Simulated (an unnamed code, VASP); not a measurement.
**One calculation of CaBrCl, two programs**

```
CELL_PARAMETERS angstrom
4.30410 0.00000 0.00000
-2.15205 3.72746 0.00000
0.00000 0.00000 32.00000
ATOMIC_POSITIONS crystal
Ca 0.00000 0.00000 0.50262
Cl 0.33333 0.66667 0.54307
Br 0.66667 0.33333 0.45431
```

Change from the starting cell: biaxial strain +0.040, atoms relaxed.

Alike in both runs: functional PBE; dispersion D3(BJ); k mesh 6 × 6 × 1; occupations gaussian, width 0.02 eV; no spin polarisation.

The unnamed code relaxed the structure, and its values are those at the end. VASP's run is a single point on that final structure, the one shown.

```csv
,VASP,unnamed code
version,VASP 6.6.1,unnamed code
potentials or method,"VASP PAW PBE potentials, release 64 (Ca_sv, Cl, Br)","scalar-relativistic, plane waves, PAW"
plane-wave cutoff (eV),520,420
valence electrons in the cell,24,24
```

```csv
,VASP,unnamed code,unnamed code less VASP
gap on the k mesh at the Fermi level (eV),5.37,5.37,-0.003
least direct gap on the mesh (eV),5.39,5.40,+0.004
rms of the force components (eV/Å),0.006,0.002,-0.0045
```

The functional is the same, so the differences come from potentials, cutoffs and numerics. The unnamed code warned: «stress_scf_threshold_loose».

Cost of the runs:

|  | unnamed code | VASP |
| --- | --- | --- |
| wall time | 37 s | not given |
| run on | 1 thread | 1 core |
| processor | not recorded | AMD EPYC 7R43 (Zen 3) |
| launch command | `dft run input.yaml --threads 1 --pin off --max-ram 3072MiB --backend cpu --events-out ev --progress --plain --runs-dir out` | `mpirun -np 1 vasp_std > vasp.out` |

Each run was timed once on a host shared with other jobs, which can slow it. The unnamed code's time covers its whole relaxation, of 4 steps. The unnamed code was a development build. These times show the scale of the cost.
